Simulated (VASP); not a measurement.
Calculation: PBE GGA, VASP's PBE PAW potentials (set 64) (plane waves; VASP).

VASP input:

**POSCAR**
```
PrS
1
    0.0000000000     2.9035900000     2.9035900000
    2.9035900000     0.0000000000     2.9035900000
    2.9035900000     2.9035900000     0.0000000000
Pr S
1 1
Direct
  0.0000000000   0.0000000000   0.0000000000
  0.5000000000   0.5000000000   0.5000000000
```

**KPOINTS**
```
Regular mesh
0
G
  10 10 10
```

INCAR:
```
SYSTEM = PrS
PREC = Accurate
ENCUT = 400
EDIFF = 1E-6
NELM = 100
ALGO = Normal
LREAL = .FALSE.
LASPH = .TRUE.
ISMEAR = 0
SIGMA = 0.05
GGA = PE
LMAXMIX = 6
LWAVE = .FALSE.
LCHARG = .FALSE.
ISIF = 2
NELECT = 17.1
```

POTCAR, in this order: Pr_3 S (PBE.64 set). Program: vasp_std.

The run wrote:

### OUTCAR
```
 ion  position               nearest neighbor table
   1  0.000  0.000  0.000-   2 2.90   2 2.90   2 2.90   2 2.90   2 2.90   2 2.90
   2  0.500  0.500  0.500-   1 2.90   1 2.90   1 2.90   1 2.90   1 2.90   1 2.90
  LATTYP: Found a face centered cubic cell.
 ALAT       =     5.8071800000
 Subroutine PRICEL returns:
 Original cell was already a primitive cell.
 Subroutine GETGRP returns: Found 48 space group operations
The static configuration has the point symmetry O_h .
The dynamic configuration has the point symmetry O_h .
 Subroutine INISYM returns: Found 48 space group operations
 Subroutine IBZKPT returns following result:
 Found     47 irreducible k-points:

 Following reciprocal coordinates:
            Coordinates               Weight
  0.000000  0.000000  0.000000      1.000000
  0.100000  0.000000  0.000000      8.000000
  0.200000  0.000000  0.000000      8.000000
  0.300000  0.000000  0.000000      8.000000
  0.400000  0.000000  0.000000      8.000000
  0.500000  0.000000  0.000000      4.000000
  0.100000  0.100000  0.000000      6.000000
  0.200000  0.100000  0.000000     24.000000
  0.300000  0.100000  0.000000     24.000000
...
```

OSZICAR:
```
       N       E                     dE             d eps       ncg     rms          rms(c)
DAV:   1     0.916726109730E+02    0.91673E+02   -0.68304E+03  1128   0.102E+03
DAV:   2    -0.794997842963E+01   -0.99623E+02   -0.94807E+02  1332   0.239E+02
DAV:   3    -0.124208415604E+02   -0.44709E+01   -0.44027E+01  1548   0.485E+01
DAV:   4    -0.125700199965E+02   -0.14918E+00   -0.14779E+00  1676   0.870E+00
DAV:   5    -0.125724386006E+02   -0.24186E-02   -0.24182E-02  1512   0.109E+00    0.664E+00
DAV:   6    -0.123231671450E+02    0.24927E+00   -0.59958E-01  1324   0.511E+00    0.427E+00
DAV:   7    -0.122956193975E+02    0.27548E-01   -0.15491E-01  1740   0.296E+00    0.159E+00
DAV:   8    -0.122914893944E+02    0.41300E-02   -0.13552E-02  1388   0.899E-01    0.176E-01
DAV:   9    -0.122913765944E+02    0.11280E-03   -0.14108E-03  1680   0.271E-01    0.795E-02
DAV:  10    -0.122914505745E+02   -0.73980E-04   -0.13055E-04  1420   0.125E-01    0.370E-02
DAV:  11    -0.122914539060E+02   -0.33315E-05   -0.11669E-05  1584   0.306E-02    0.179E-02
DAV:  12    -0.122914534750E+02    0.43099E-06   -0.14769E-06  1084   0.942E-03
   1 F= -.12291453E+02 E0= -.12290834E+02  d E =-.123867E-02
```

OUTCAR:
```
------------------------ aborting loop because EDIFF is reached ----------------------------------------
  FORCE on cell =-STRESS in cart. coord.  units (eV):
  Direction    XX          YY          ZZ          XY          YZ          ZX
  --------------------------------------------------------------------------------------
  Total        0.6550038      0.6550038      0.6550038      0.0000000      0.0000000      0.0000000
  in kB       21.4347564     21.4347564     21.4347564      0.0000000      0.0000000      0.0000000
  external PRESSURE =      21.4347564 kB  Pullay stress =       0.0000000 kB
  volume of cell :       48.96
      direct lattice vectors                 reciprocal lattice vectors
     0.000000000  2.903590000  2.903590000    -0.172200621  0.172200621  0.172200621
     2.903590000  0.000000000  2.903590000     0.172200621 -0.172200621  0.172200621
     2.903590000  2.903590000  0.000000000     0.172200621  0.172200621 -0.172200621
  FREE ENERGIE OF THE ION-ELECTRON SYSTEM (eV)
  ---------------------------------------------------
  free  energy   TOTEN  =       -12.2914534750 eV

  energy  without entropy=      -12.2902148008  energy(sigma->0) =      -12.29083414
```
(Selected blocks of OUTCAR.)

The 4f electrons are frozen in the core of the lanthanide potential, so 4f levels, which can set the real gap, and their magnetism are missing. The cell is charged, with a uniform compensating background.

The structure comes from a computed database's PrS entry (Fm-3m); how it stands against other phases isn't given here. The cell was not relaxed at this level. The run is one of a series of settings (ISMEAR = 0, NELECT = 17.1, SIGMA = 0.05 against the base run), some of them coarse on purpose. The electron count is odd and the run is not spin-polarised, which forces a metal.
